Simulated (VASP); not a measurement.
Computed with LDA (Ceperley-Alder, Perdew-Zunger), VASP's LDA PAW potentials (set 64) (plane waves; VASP 6.6.1).

VASP input:

File KPOINTS:
```
Automatic mesh
0
Gamma
8 8 8
0 0 0
```

**INCAR**
```
! general
SYSTEM   =  Al3Sc
PREC     =  Accurate
ENCUT    =  500
LREAL    =  F
LASPH    =  T

! electronic loop
EDIFF    =  1E-6
NELM     =  100
ALGO     =  Normal
LMAXMIX  =  4

! smearing
ISMEAR   =  1
SIGMA    =  0.1

! ions
IBRION   =  2
NSW      =  40
ISIF     =  3
EDIFFG   =  -0.02
PSTRESS  =  300

! output
LWAVE    =  F
LCHARG   =  F
```

File POSCAR:
```
Al3Sc
1
    3.7686914025     0.0000000000    -0.0000000000
    0.0000000000     3.7686914025     0.0000000000
    0.0000000000     0.0000000000     3.7686914025
Sc Al
1 3
Direct
  0.0000000000   0.0000000000   0.0000000000
  0.0000000000   0.5000000000   0.5000000000
  0.5000000000   0.0000000000   0.5000000000
  0.5000000000   0.5000000000   0.0000000000
```

POTCAR, in this order: Sc_sv Al (LDA.64 set). Program: vasp_std.

### Question
Predict the energy per atom (σ→0, without the PV term) and band gap (on the k-mesh).

### Answer

```json
{
  "energy per atom (σ→0)": "-5.084 eV/atom",
  "band gap (on the k-mesh)": "none (metal, semimetal or under 0.01 eV)"
}
```

File OSZICAR:
```
...
DAV:   6    -0.204289773634E+02    0.70967E+00   -0.32640E+00  1596   0.259E+01    0.589E+00
DAV:   7    -0.203572109460E+02    0.71766E-01   -0.69310E-02  1134   0.222E+00    0.290E+00
DAV:   8    -0.203352840086E+02    0.21927E-01   -0.25273E-02  1564   0.143E+00    0.271E-01
DAV:   9    -0.203348518913E+02    0.43212E-03   -0.25013E-03  1210   0.400E-01    0.125E-01
DAV:  10    -0.203347974518E+02    0.54440E-04   -0.32466E-04  1298   0.132E-01    0.808E-02
DAV:  11    -0.203347921230E+02    0.53288E-05   -0.23539E-05  1304   0.419E-02    0.271E-03
DAV:  12    -0.203347918588E+02    0.26424E-06   -0.17390E-06   892   0.169E-02
   1 F= -.10312146E+02 E0= -.10312023E+02  d E =-.103121E+02
```

The compound is Al3Sc in the L1_2 structure. It was relaxed first under an external pressure of 30 GPa. F and E0 in the last line of OSZICAR include the PV term, so they are enthalpies of the cell.
